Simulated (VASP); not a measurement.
OSZICAR of a VASP run on Ga$_{31}$InAs$_{32}$:

### OSZICAR
```
       N       E                     dE             d eps       ncg     rms          rms(c)
DAV:   1     0.156236803610E+04    0.15624E+04   -0.93196E+04   324   0.112E+03
DAV:   2    -0.657913021111E+02   -0.16282E+04   -0.15495E+04   414   0.201E+02
DAV:   3    -0.252600536878E+03   -0.18681E+03   -0.18197E+03   384   0.711E+01
DAV:   4    -0.259210592675E+03   -0.66101E+01   -0.65197E+01   368   0.134E+01
DAV:   5    -0.259375658465E+03   -0.16507E+00   -0.16404E+00   376   0.209E+00    0.218E+01
RMM:   6    -0.253444939455E+03    0.59307E+01   -0.84255E+00   324   0.401E+00    0.128E+01
RMM:   7    -0.252624639174E+03    0.82030E+00   -0.12477E+01   324   0.476E+00    0.289E+00
RMM:   8    -0.252529320799E+03    0.95318E-01   -0.21806E+00   324   0.254E+00    0.105E+00
RMM:   9    -0.252471734641E+03    0.57586E-01   -0.27994E-01   328   0.865E-01    0.351E-01
RMM:  10    -0.252482904871E+03   -0.11170E-01   -0.69495E-02   328   0.383E-01    0.416E-01
RMM:  11    -0.252476600254E+03    0.63046E-02   -0.40843E-02   324   0.306E-01    0.121E-01
RMM:  12    -0.252477432461E+03   -0.83221E-03   -0.67499E-03   340   0.129E-01    0.150E-01
RMM:  13    -0.252476462724E+03    0.96974E-03   -0.11028E-03   324   0.584E-02    0.617E-02
RMM:  14    -0.252476356090E+03    0.10663E-03   -0.12940E-03   325   0.456E-02    0.645E-03
RMM:  15    -0.252476370928E+03   -0.14838E-04   -0.17203E-04   324   0.215E-02    0.823E-03
RMM:  16    -0.252476371734E+03   -0.80593E-06   -0.22710E-05   206   0.791E-03
   1 F= -.25247637E+03 E0= -.25247637E+03  d E =-.252476E+03
       N       E                     dE             d eps       ncg     rms          rms(c)
DAV:   1    -0.252911146421E+03   -0.43478E+00   -0.21868E+01   352   0.797E+00    0.216E+00
RMM:   2    -0.253009286321E+03   -0.98140E-01   -0.11992E+00   324   0.169E+00    0.660E-01
RMM:   3    -0.253020545985E+03   -0.11260E-01   -0.16543E-01   328   0.675E-01    0.362E-01
RMM:   4    -0.253021550944E+03   -0.10050E-02   -0.31261E-02   328   0.290E-01    0.145E-01
RMM:   5    -0.253022073353E+03   -0.52241E-03   -0.59873E-03   346   0.123E-01    0.679E-02
RMM:   6    -0.253022124894E+03   -0.51541E-04   -0.92908E-04   334   0.522E-02    0.123E-02
RMM:   7    -0.253022145546E+03   -0.20653E-04   -0.21256E-04   322   0.231E-02    0.732E-03
RMM:   8    -0.253022148225E+03   -0.26792E-05   -0.30183E-05   216   0.942E-03
   2 F= -.25302215E+03 E0= -.25302215E+03  d E =-.545776E+00
       N       E                     dE             d eps       ncg     rms          rms(c)
DAV:   1    -0.253042244895E+03   -0.20099E-01   -0.39027E+00   360   0.328E+00    0.829E-01
RMM:   2    -0.253060545174E+03   -0.18300E-01   -0.21818E-01   324   0.704E-01    0.245E-01
RMM:   3    -0.253063048991E+03   -0.25038E-02   -0.31138E-02   328   0.285E-01    0.113E-01
RMM:   4    -0.253063271947E+03   -0.22296E-03   -0.57203E-03   331   0.120E-01    0.468E-02
RMM:   5    -0.253063354831E+03   -0.82885E-04   -0.98746E-04   343   0.478E-02    0.268E-02
RMM:   6    -0.253063360137E+03   -0.53061E-05   -0.13356E-04   295   0.207E-02    0.523E-03
RMM:   7    -0.253063363263E+03   -0.31257E-05   -0.38050E-05   223   0.978E-03
   3 F= -.25306336E+03 E0= -.25306336E+03  d E =-.586992E+00
       N       E                     dE             d eps       ncg     rms          rms(c)
DAV:   1    -0.253063496607E+03   -0.13647E-03   -0.19727E-02   360   0.231E-01    0.583E-02
RMM:   2    -0.253063589397E+03   -0.92790E-04   -0.10905E-03   318   0.495E-02    0.168E-02
RMM:   3    -0.253063602773E+03   -0.13376E-04   -0.14833E-04   271   0.195E-02    0.827E-03
RMM:   4    -0.253063603819E+03   -0.10459E-05   -0.23439E-05   209   0.795E-03
   4 F= -.25306360E+03 E0= -.25306360E+03  d E =-.587232E+00
       N       E                     dE             d eps       ncg     rms          rms(c)
DAV:   1    -0.253111994130E+03   -0.48391E-01   -0.12236E+00   328   0.197E+00    0.488E-01
RMM:   2    -0.253118127874E+03   -0.61337E-02   -0.87152E-02   324   0.492E-01    0.158E-01
RMM:   3    -0.253119240429E+03   -0.11126E-02   -0.14777E-02   340   0.201E-01    0.860E-02
RMM:   4    -0.253119276243E+03   -0.35815E-04   -0.21377E-03   334   0.778E-02    0.389E-02
RMM:   5    -0.253119300840E+03   -0.24596E-04   -0.45114E-04   331   0.372E-02    0.159E-02
RMM:   6    -0.253119308005E+03   -0.71654E-05   -0.96374E-05   280   0.163E-02
   5 F= -.25311931E+03 E0= -.25311931E+03  d E =-.557042E-01
       N       E                     dE             d eps       ncg     rms          rms(c)
DAV:   1    -0.253126007667E+03   -0.67068E-02   -0.53225E-01   360   0.130E+00    0.314E-01
RMM:   2    -0.253128667173E+03   -0.26595E-02   -0.37583E-02   324   0.323E-01    0.101E-01
RMM:   3    -0.253129169901E+03   -0.50273E-03   -0.65061E-03   343   0.133E-01    0.554E-02
RMM:   4    -0.253129182625E+03   -0.12724E-04   -0.91333E-04   333   0.507E-02    0.247E-02
RMM:   5    -0.253129192330E+03   -0.97046E-05   -0.18670E-04   325   0.240E-02    0.994E-03
RMM:   6    -0.253129194920E+03   -0.25897E-05   -0.42037E-05   233   0.109E-02
   6 F= -.25312919E+03 E0= -.25312919E+03  d E =-.655911E-01
       N       E                     dE             d eps       ncg     rms          rms(c)
DAV:   1    -0.253141302960E+03   -0.12111E-01   -0.38675E-01   360   0.116E+00    0.242E-01
RMM:   2    -0.253143455991E+03   -0.21530E-02   -0.27086E-02   324   0.300E-01    0.817E-02
RMM:   3    -0.253143866035E+03   -0.41004E-03   -0.44405E-03   344   0.121E-01    0.498E-02
RMM:   4    -0.253143842247E+03    0.23787E-04   -0.52502E-04   325   0.455E-02    0.200E-02
RMM:   5    -0.253143855013E+03   -0.12765E-04   -0.16058E-04   326   0.229E-02    0.898E-03
RMM:   6    -0.253143854573E+03    0.43982E-06   -0.34886E-05   232   0.104E-02
   7 F= -.25314385E+03 E0= -.25314385E+03  d E =-.146597E-01
       N       E                     dE             d eps       ncg     rms          rms(c)
DAV:   1    -0.253145820637E+03   -0.19656E-02   -0.12830E-01   360   0.666E-01    0.139E-01
RMM:   2    -0.253146549516E+03   -0.72888E-03   -0.90612E-03   324   0.174E-01    0.468E-02
RMM:   3    -0.253146685251E+03   -0.13573E-03   -0.14767E-03   344   0.702E-02    0.286E-02
RMM:   4    -0.253146677605E+03    0.76456E-05   -0.17912E-04   325   0.265E-02    0.113E-02
RMM:   5    -0.253146682001E+03   -0.43957E-05   -0.53263E-05   260   0.132E-02
   8 F= -.25314668E+03 E0= -.25314668E+03  d E =-.174871E-01
       N       E                     dE             d eps       ncg     rms          rms(c)
DAV:   1    -0.253146716317E+03   -0.38712E-04   -0.33430E-03   376   0.108E-01    0.234E-02
RMM:   2    -0.253146738808E+03   -0.22491E-04   -0.26788E-04   323   0.300E-02    0.841E-03
RMM:   3    -0.253146743052E+03   -0.42436E-05   -0.43129E-05   237   0.123E-02    0.533E-03
RMM:   4    -0.253146743031E+03    0.21366E-07   -0.56408E-06   177   0.472E-03
   9 F= -.25314674E+03 E0= -.25314674E+03  d E =-.175481E-01
       N       E                     dE             d eps       ncg     rms          rms(c)
DAV:   1    -0.253148565263E+03   -0.18222E-02   -0.83792E-02   344   0.536E-01    0.114E-01
RMM:   2    -0.253149039767E+03   -0.47450E-03   -0.57667E-03   324   0.137E-01    0.341E-02
RMM:   3    -0.253149115810E+03   -0.76043E-04   -0.86934E-04   331   0.548E-02    0.198E-02
RMM:   4    -0.253149118421E+03   -0.26112E-05   -0.13439E-04   328   0.219E-02    0.844E-03
RMM:   5    -0.253149120848E+03   -0.24263E-05   -0.29121E-05   226   0.101E-02
  10 F= -.25314912E+03 E0= -.25314912E+03  d E =-.237782E-02
```

**Question.** Which electronic solver shows in the log?

**Answer.** It is blocked Davidson (ALGO = Normal, or the opening steps of other solvers) and then RMM-DIIS (ALGO = Fast or VeryFast). The INCAR had ALGO = Fast.

**Question.** Can the final energy be trusted as converged?

**Answer.** Self-consistency was reached. It stopped with EDIFF = 1E-5, NELM = 100, NSW = 60 and EDIFFG = -0.03 after 10 ionic steps (PBE GGA, plane waves, VASP's PBE PAW potentials (set 64)). The cell is charged, with a uniform compensating background. The supercell is sampled at Γ alone, which is coarse: total energies, pressure and levels can be off, energies of defects by several tenths of an eV.

The cell is a supercell with a defect, built from GaAs (zinc blende): In_Ga, charge -2. Indium has as many valence electrons as the gallium it replaces, so the two extra electrons fill the bottom of the host's conduction band, not a level bound to the defect. The run is not spin-polarised, so no state with unpaired spins was tried.
